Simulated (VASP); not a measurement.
Data:

```
CELL_PARAMETERS angstrom
      1.66448    -2.77208     0.00000
      1.66448     2.77208     0.00000
      0.00000     0.00000     5.26106
ATOMIC_POSITIONS crystal
  Hf 0.33333 0.66667 0.25000
  Hf 0.66667 0.33333 0.75000
```

The numbers are results of PBE GGA, VASP's PBE PAW potentials (set 64) (plane waves; VASP), not measurements. Settings: 480 eV cut-off, 12×12×8 Γ-centred mesh, first-order Methfessel-Paxton smearing of 0.10 eV, potentials Hf_pv.

### Question
Which forces act on the atoms, in eV/Å?

### Answer

| atom | Fx | Fy | Fz |
|---|---|---|---|
| Hf1 | 0.000 | 0.084 | 0.000 |
| Hf2 | 0.000 | -0.084 | 0.000 |

### Question
Give the stress tensor in GPa (positive for a compressed cell).

### Answer

```
-9.01   0.00   0.00
 0.00  -4.23   0.00
 0.00   0.00  -9.00
```
The pressure is its mean diagonal, -7.41 GPa.

The compound is Hf in the hcp structure. This cell was strained or had an atom moved on purpose.
